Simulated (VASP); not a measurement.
All values below come from PBE GGA, VASP's PBE PAW potentials (set 64) (plane waves; VASP 6.6.1).

A VASP calculation is set up with these files.

**POSCAR**
```
Cr
1
    2.8800000000     0.0000000000     0.0000000000
    0.0000000000     2.8800000000     0.0000000000
    0.0000000000     0.0000000000     2.8800000000
Cr
2
Direct
  0.0000000000   0.0000000000   0.0000000000
  0.5000000000   0.5000000000   0.5000000000
```

**INCAR**
```
MAGMOM  =  1.5 -1.5
KSPACING  =  0.8
LMAXMIX  =  4
SYSTEM  =  Cr
PREC  =  Accurate
ISIF  =  2   # forces and stress, cell fixed
LCHARG  =  .FALSE.
NELM  =  100   # most electronic steps
SIGMA  =  0.1   # width (eV)
ENCUT  =  400
LREAL  =  .FALSE.   # projection in real space or not
KGAMMA  =  .TRUE.
LWAVE  =  .FALSE.
ISPIN  =  2
GGA  =  PE   # PBE
ALGO  =  Normal   # blocked Davidson
LORBIT  =  10
ISMEAR  =  1   # Methfessel-Paxton
LASPH  =  .TRUE.   # aspherical one-centre terms
EDIFF  =  1E-6
```

POTCAR, in this order: Cr_pv (PBE.64 set). Program: vasp_std.

What VASP printed:

File OUTCAR:
```
 ion  position               nearest neighbor table
   1  0.000  0.000  0.000-   2 2.49   2 2.49   2 2.49   2 2.49   2 2.49   2 2.49   2 2.49   2 2.49
  LATTYP: Found a simple cubic cell.
 ALAT       =     2.8800000000
 Subroutine PRICEL returns following result:
  LATTYP: Found a body centered cubic cell.
 ALAT       =     2.8800000000
 Subroutine GETGRP returns: Found 48 space group operations
The static configuration has the point symmetry O_h .
The dynamic configuration has the point symmetry O_h .
The overall configuration has the point symmetry O_h .
 Subroutine INISYM returns: Found 48 space group operations
 Subroutine IBZKPT returns following result:
 Found      4 irreducible k-points:

 Following reciprocal coordinates:
            Coordinates               Weight
  0.000000  0.000000  0.000000      1.000000
  0.333333  0.000000  0.000000      6.000000
  0.333333  0.333333  0.000000     12.000000
  0.333333  0.333333  0.333333      8.000000
   k-points           NKPTS =      4   k-points in BZ     NKDIM =      4   number of bands    NBANDS=     16
   number of dos      NEDOS =    301   number of ions     NIONS =      2
   total plane-waves  NPLWV =   8000
   dimension x,y,z NGX =    20 NGY =   20 NGZ =   20
   dimension x,y,z NGXF=    40 NGYF=   40 NGZF=   40
   ions per type =               2
   PREC   = accura    normal or accurate (medium, high low for compatibility)
   ISTART =      0    job   : 0-new  1-cont  2-samecut
   ICHARG =      2    charge: 1-file 2-atom 10-const
   ISPIN  =      2    spin polarized calculation?
   LNONCOLLINEAR =      F non collinear calculations
   LSORBIT =      F    spin-orbit coupling
   INIWAV =      1    electr: 0-lowe 1-rand  2-diag
   ENCUT  =  400.0 eV  29.40 Ry    5.42 a.u.   4.70  4.70  4.70*2*pi/ulx,y,z
   NELM   =    100;   NELMIN=  2; NELMDL= -5     # of ELM steps
   EDIFF  = 0.1E-05   stopping-criterion for ELM
   LREAL  =      F    real-space projection
   NLSPLINE    = F    spline interpolate recip. space projectors
   LMAXMIX     =    4 max onsite mixed and CHGCAR
   VOSKOWN=      0    Vosko Wilk Nusair interpolation
   EDIFFG = 0.1E-04   stopping-criterion for IOM
   NSW    =      0    number of steps for IOM
   NBLOCK =      1;   KBLOCK =      1    inner block; outer block
   IBRION =     -1    ionic relax: 0-MD 1-quasi-New 2-CG
   NFREE  =      0    steps in history (QN), initial steepest desc. (CG)
   ISIF   =      2    stress and relaxation
   ISYM   =      2    0-nonsym 1-usesym 2-fastsym
   TEIN   =    0.0    initial temperature
   TEBEG  =    0.0;   TEEND  =   0.0 temperature during run
   SMASS  =  -3.00    Nose mass-parameter (am)
   PSTRESS=    0.0 pullay stress
   NELECT =      24.0000    total number of electrons
   EFERMI =   0.00;   METHOD = LEGACY
   ISMEAR =     1;   SIGMA  =   0.10  broadening in eV -4-tet -1-fermi 0-gaus
   IALGO  =     38    algorithm
   LDIAG  =      T    sub-space diagonalisation (order eigenvalues)
   IMIX   =      4    mixing-type and parameters
     AMIX     =   0.40;   BMIX     =  1.00
     AMIX_MAG =   1.60;   BMIX_MAG =  1.00
     AMIN     =   0.10
   GGA     = PE    functional components
   VOSKOWN =     0    Vosko Wilk Nusair interpolation
   LHFCALC =     F    Hartree Fock is set to
   LHFONE  =     F    Hartree Fock one center treatment
   AEXX    =    0.0000 exact exchange contribution
   IVDW    =     0    specifies the selected vdW correction
   LEPSILON=     F    determine dielectric tensor
   LRPA    =     F    only Hartree local field effects (RPA)
  energy-cutoff  :      400.00
  volume of cell :       23.89
      direct lattice vectors                 reciprocal lattice vectors
     2.880000000  0.000000000  0.000000000     0.347222222  0.000000000  0.000000000
     0.000000000  2.880000000  0.000000000     0.000000000  0.347222222  0.000000000
     0.000000000  0.000000000  2.880000000     0.000000000  0.000000000  0.347222222
...
```

**OSZICAR**
```
       N       E                     dE             d eps       ncg     rms          rms(c)
DAV:   1     0.190779928788E+03    0.19078E+03   -0.12576E+04   264   0.150E+03
DAV:   2    -0.150520738162E+02   -0.20583E+03   -0.20490E+03   256   0.449E+02
DAV:   3    -0.220208210561E+02   -0.69687E+01   -0.69425E+01   344   0.903E+01
DAV:   4    -0.220946012549E+02   -0.73780E-01   -0.73774E-01   264   0.104E+01
DAV:   5    -0.220970920680E+02   -0.24908E-02   -0.24908E-02   392   0.149E+00    0.181E+01
DAV:   6    -0.189531191579E+02    0.31440E+01   -0.18816E+01   288   0.518E+01    0.478E+00
DAV:   7    -0.189651452275E+02   -0.12026E-01   -0.31306E-01   288   0.737E+00    0.297E+00
DAV:   8    -0.189634321119E+02    0.17131E-02   -0.25653E-02   384   0.165E+00    0.115E+00
DAV:   9    -0.189596332047E+02    0.37989E-02   -0.69677E-02   288   0.184E+00    0.709E-01
DAV:  10    -0.189629293788E+02   -0.32962E-02   -0.90428E-03   352   0.685E-01    0.677E-01
DAV:  11    -0.189534959555E+02    0.94334E-02   -0.10138E-01   320   0.178E+00    0.530E-01
DAV:  12    -0.189356968184E+02    0.17799E-01   -0.60678E-01   304   0.458E+00    0.590E-01
DAV:  13    -0.189436165736E+02   -0.79198E-02   -0.92034E-02   320   0.243E+00    0.568E-01
DAV:  14    -0.189441526452E+02   -0.53607E-03   -0.10416E-03   304   0.266E-01    0.582E-01
DAV:  15    -0.189642697560E+02   -0.20117E-01   -0.78619E-01   320   0.594E+00    0.145E+00
DAV:  16    -0.189216204322E+02    0.42649E-01   -0.86065E+00   336   0.155E+01    0.961E-01
DAV:  17    -0.189408182797E+02   -0.19198E-01   -0.22101E-01   304   0.374E+00    0.859E-01
DAV:  18    -0.189282671508E+02    0.12551E-01   -0.14491E+00   336   0.807E+00    0.666E-01
DAV:  19    -0.189354569102E+02   -0.71898E-02   -0.22324E-01   320   0.391E+00    0.101E+00
DAV:  20    -0.189596831576E+02   -0.24226E-01   -0.72513E-01   304   0.683E+00    0.225E+00
DAV:  21    -0.189373574348E+02    0.22326E-01   -0.11576E-01   288   0.313E+00    0.117E+00
DAV:  22    -0.189278469615E+02    0.95105E-02   -0.21987E-01   304   0.429E+00    0.430E-02
DAV:  23    -0.189281356586E+02   -0.28870E-03   -0.41720E-03   320   0.809E-01    0.497E-02
DAV:  24    -0.189280745858E+02    0.61073E-04   -0.32530E-03   320   0.510E-01    0.167E-02
DAV:  25    -0.189281434163E+02   -0.68831E-04   -0.57219E-04   272   0.254E-01    0.880E-02
DAV:  26    -0.189281141000E+02    0.29316E-04   -0.10631E-04   288   0.109E-01    0.499E-02
DAV:  27    -0.189280814679E+02    0.32632E-04   -0.78085E-04   320   0.253E-01    0.794E-03
DAV:  28    -0.189280816352E+02   -0.16729E-06   -0.22398E-04   336   0.119E-01    0.873E-03
DAV:  29    -0.189280821204E+02   -0.48522E-06   -0.55323E-06   240   0.341E-02
   1 F= -.18928082E+02 E0= -.18929811E+02  d E =0.518606E-02  mag=    -0.0000
```

**OUTCAR**
```
------------------------ aborting loop because EDIFF is reached ----------------------------------------
  FORCE on cell =-STRESS in cart. coord.  units (eV):
  Direction    XX          YY          ZZ          XY          YZ          ZX
  --------------------------------------------------------------------------------------
  Total       -1.2496844     -1.2496844     -1.2496844     -0.0000000     -0.0000000     -0.0000000
  in kB      -83.8172619    -83.8172619    -83.8172619     -0.0000000     -0.0000000     -0.0000000
  external PRESSURE =     -83.8172619 kB  Pullay stress =       0.0000000 kB
  volume of cell :       23.89
      direct lattice vectors                 reciprocal lattice vectors
     2.880000000  0.000000000  0.000000000     0.347222222  0.000000000  0.000000000
     0.000000000  2.880000000  0.000000000     0.000000000  0.347222222  0.000000000
     0.000000000  0.000000000  2.880000000     0.000000000  0.000000000  0.347222222
 POSITION                                       TOTAL-FORCE (eV/Angst)
 -----------------------------------------------------------------------------------
      0.00000      0.00000      0.00000        -0.000000     -0.000000     -0.000000
      1.44000      1.44000      1.44000         0.000000      0.000000      0.000000
 -----------------------------------------------------------------------------------
    total drift:                               -0.000000      0.000000      0.000000
  FREE ENERGIE OF THE ION-ELECTRON SYSTEM (eV)
  ---------------------------------------------------
  free  energy   TOTEN  =       -18.9280821204 eV

  energy  without entropy=      -18.9332681843  energy(sigma->0) =      -18.92981081

 total charge

# of ion       s       p       d       tot
------------------------------------------
    1        0.439   6.398   4.137  10.975
    2        0.439   6.398   4.137  10.975
--------------------------------------------------
tot          0.879  12.796   8.274  21.949

 magnetization (x)

# of ion       s       p       d       tot
------------------------------------------
    1        0.000   0.000   0.001   0.001
    2       -0.000  -0.000  -0.001  -0.001
--------------------------------------------------
tot          0.000   0.000   0.000   0.000
```
(Selected blocks of OUTCAR.)

The crystal is bcc Cr, started in antiferromagnetic order. On this coarse 3×3×3 k-mesh the site moments fell from ±1.5 to ±0.001 μB, so the energy and pressure are those of a practically non-magnetic state and aren't converged with the k-mesh. The cell was not relaxed at this level. The run is one of a series of settings (KGAMMA = .TRUE., KSPACING = 0.8, KPOINTS file removed against the base run), some of them coarse on purpose.
